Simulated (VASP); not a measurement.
Collinear spin orders of TiCo (space group Pm-3m), each at the geometry relaxed in the ferromagnetic state (one order's cell is shown).

Here is the system:

```yaml
crystal:
  lattice:
    - [2.98041, 0.00000, 0.00000]
    - [0.00000, 2.98041, 0.00000]
    - [0.00000, 0.00000, 2.98041]
  atoms:
    - { symbol: Ti, position: [0.00000, 0.00000, 0.00000] }
    - { symbol: Co, position: [0.50000, 0.50000, 0.50000] }
```

Calculation: PBE GGA, VASP's PBE PAW potentials (set 64) (plane waves; VASP 6.6.1). Numerical set-up: 400 eV cut-off, 12×12×12 Γ-centred mesh, Gaussian smearing of 0.050 eV, potentials Ti_sv Co.

The cells have different k-meshes, which leaves a few meV/atom of noise. The run has a spin-polarised start.

Which of these orders lies lowest, and by how much: ferromagnetic; moments alternating along all three axes; moments alternating along a1 (doubled cell)?

The order «ferromagnetic» lies lowest, by 11.4 meV/atom.
```tsv
order	energy over the lowest (meV/atom)	largest site moment (μB)
ferromagnetic	0.0	0.91
moments alternating along all three axes	15.0	0.61
moments alternating along a1 (doubled cell)	11.4	0.78
```

The structure comes from a computed database's TiCo entry (Pm-3m); how it stands against other phases isn't given here. It was relaxed first.
